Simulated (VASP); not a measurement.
A cell of Yb (fcc) near equilibrium:

```yaml
crystal:
  lattice:
    - [0.00000, 2.71147, 2.71147]
    - [2.71147, 0.00000, 2.71147]
    - [2.71147, 2.71147, 0.00000]
  atoms:
    - { symbol: Yb, position: [0.00000, 0.00000, 0.00000] }
```

Computed with PBE GGA, VASP's PBE PAW potentials (set 64) (plane waves; VASP).

The 4f electrons, a full and non-magnetic shell in Yb metal, are frozen in the core of the potential.

```csv
run,ΔE (meV/atom),σxx,σyy,σzz,"largest shear component, with its sign (GPa)",largest force (eV/Å)
as it is,0.0,0.02,0.02,0.02,0.00,0.000
after one change,4.3,0.92,0.53,0.53,0.00,0.000
```
Stress is in GPa, positive when the cell is compressed.

Question: Which change was made?
A) biaxial strain of +2.0 % in the xz plane
B) biaxial strain of -1.0 % in the xz plane
C) uniaxial strain of +1.5 % along y
D) uniaxial strain of -4.0 % along x

Answer: D, uniaxial strain of -4.0 % along x

The crystal is elemental Yb in the fcc structure.
